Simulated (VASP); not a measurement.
An input for Quantum ESPRESSO's pw.x (written as the equivalent of a VASP run, and not itself run):

```
&CONTROL
  calculation = 'scf'
  pseudo_dir = './pseudo'
  outdir = './out'
  tprnfor = .true.
  tstress = .true.
/
&SYSTEM
  ibrav = 0
  nat = 3
  ntyp = 2
  ecutwfc = 110
  occupations = 'smearing'
  smearing = 'methfessel-paxton'
  degauss = 0.00735
  input_dft = 'pbe'
/
&ELECTRONS
  conv_thr = 7.3e-08
  electron_maxstep = 100
/
ATOMIC_SPECIES
  La 138.905 La.upf
  H 1.008 H.upf
CELL_PARAMETERS angstrom
     0.0000000    2.8281700    2.8281700
     2.8281700    0.0000000    2.8281700
     2.8281700    2.8281700    0.0000000
ATOMIC_POSITIONS crystal
  La   0.0000000  0.0000000  0.0000000
  H    0.7500000  0.7500000  0.7500000
  H    0.2500000  0.2500000  0.2500000
K_POINTS automatic
  9 9 9 0 0 0
```

### Question
Translate this input to VASP (INCAR, KPOINTS, POSCAR, choice of POTCAR).

### Answer
This is not unique; one that fits is 
POSCAR:
```
LaH2
1
    0.0000000000     2.8281700000     2.8281700000
    2.8281700000     0.0000000000     2.8281700000
    2.8281700000     2.8281700000     0.0000000000
La H
1 2
Direct
  0.0000000000   0.0000000000   0.0000000000
  0.7500000000   0.7500000000   0.7500000000
  0.2500000000   0.2500000000   0.2500000000
```

### INCAR
```
# general
SYSTEM  = LaH2
PREC    = Accurate
ENCUT   = 400   # plane-wave cut-off (eV)
LREAL   = .False.   # projection in real space or not
LASPH   = .True.

# electronic loop
EDIFF   = 1E-6
NELM    = 100   # most electronic steps
ALGO    = Normal   # blocked Davidson
IMIX    = 4
AMIX    = 0.2
BMIX    = 1.0
LMAXMIX = 6   # l cut-off of mixed one-centre charges

# smearing
ISMEAR  = 1   # Methfessel-Paxton
SIGMA   = 0.1   # width (eV)

# functional
GGA     = PE

# ions
ISIF    = 2   # forces and stress, cell fixed

# output
LWAVE   = .False.
LCHARG  = .False.
```

KPOINTS:
```
K-points
0
G
 9 9 9
```

POTCAR, in this order: La H (PBE.64 set). Program: vasp_std.

The two are equivalent in intent, not identical: the potentials are each code's own (VASP's PAW set, PseudoDojo norm-conserving files in pw.x), so ENCUT and ecutwfc are chosen apart and not converted; conv_thr bounds pw.x's estimated SCF error, while EDIFF bounds the energy change between steps.

The structure comes from a computed database's LaH2 entry (Fm-3m); how it stands against other phases isn't given here. The cell was not relaxed at this level. The run is one of a series of settings (AMIX = 0.2, BMIX = 1.0, IMIX = 4 against the base run), some of them coarse on purpose.
